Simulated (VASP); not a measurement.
All values below come from PBE GGA, VASP's PBE PAW potentials (set 64) (plane waves; VASP).

Input for VASP

**KPOINTS**
```
Automatic
0
Gamma
  7 7 4
```

### INCAR
```
SYSTEM = CdI2
PREC = Accurate; ENCUT = 500; LREAL = F
LASPH = T
EDIFF = 1E-6; NELM = 100; ALGO = Normal
LMAXMIX = 4
ISMEAR = 0; SIGMA = 0.05
GGA = PE
IBRION = 2; NSW = 40; ISIF = 3
EDIFFG = -0.02; PSTRESS = 200
LWAVE = F; LCHARG = F
```

### POSCAR
```
CdI2
1
    1.9065927608    -3.3023181055    -0.0000000000
    1.9065927608     3.3023181055     0.0000000000
    0.0000000000     0.0000000000     6.0748438197
Cd I
1 2
Direct
  0.0000000000   0.0000000000   0.0000000000
  0.3333330000   0.6666670000   0.2881313242
  0.6666670000   0.3333330000   0.7118686758
```

POTCAR, in this order: Cd I (PBE.64 set). Program: vasp_std.

### Question
What will the output report for the number of irreducible k-points (NKPTS), largest plane-wave count, number of space-group operations, FFT grid (NGX, NGY, NGZ)?

### Answer

```
Property                                       Value
--------------------------------------  ------------
number of irreducible k-points (NKPTS)            28
largest plane-wave count                        1956
number of space-group operations                  12
FFT grid (NGX, NGY, NGZ)                28 × 28 × 48
```

The compound is CdI2 in the 1T layered structure. This run relaxes it under an external pressure of 20 GPa. Symmetry was kept, so distortions that lower it aren't found.
